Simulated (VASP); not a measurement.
A convergence study with VASP on Nb (bcc): one setting is varied, all else stays as given below, so the limit is that of these other settings. Each run relaxes cell and ions from the cell shown.

```yaml
crystal:
  lattice:
    - [-1.65000, 1.65000, 1.65000]
    - [1.65000, -1.65000, 1.65000]
    - [1.65000, 1.65000, -1.65000]
  atoms:
    - { symbol: Nb, position: [0.00000, 0.00000, 0.00000] }
```

Level of theory: LDA (Ceperley-Alder, Perdew-Zunger), VASP's LDA PAW potentials (set 64) (plane waves; VASP). The tightest run used: 550 eV cut-off, 20×20×20 Γ-centred mesh, first-order Methfessel-Paxton smearing of 0.10 eV, potentials Nb_sv.

| setting | relaxed volume (Å³/atom) | E (eV/atom) | irreducible k-points |
|---|---|---|---|
| 2×2×2 mesh | 15.224 | -12.5550 | 3 |
| 3×3×3 mesh | 16.839 | -11.3678 | 4 |
| 4×4×4 mesh | 17.606 | -11.2503 | 8 |
| 5×5×5 mesh | 17.024 | -11.2152 | 10 |
| 6×6×6 mesh | 16.750 | -11.2712 | 16 |
| 7×7×7 mesh | 17.079 | -11.2263 | 20 |
| 8×8×8 mesh | 17.211 | -11.2762 | 29 |

Q: These are the cheaper rows. Estimate the results at 20×20×20 mesh, and how far the last row shown lies from them.

A: 
```csv
quantity,tightest run,last row shown is off by
relaxed volume (Å³/atom),17.105,0.106
E (eV/atom),-11.2581,-0.0180
```

VASP warned of too few bands at 2×2×2 mesh.
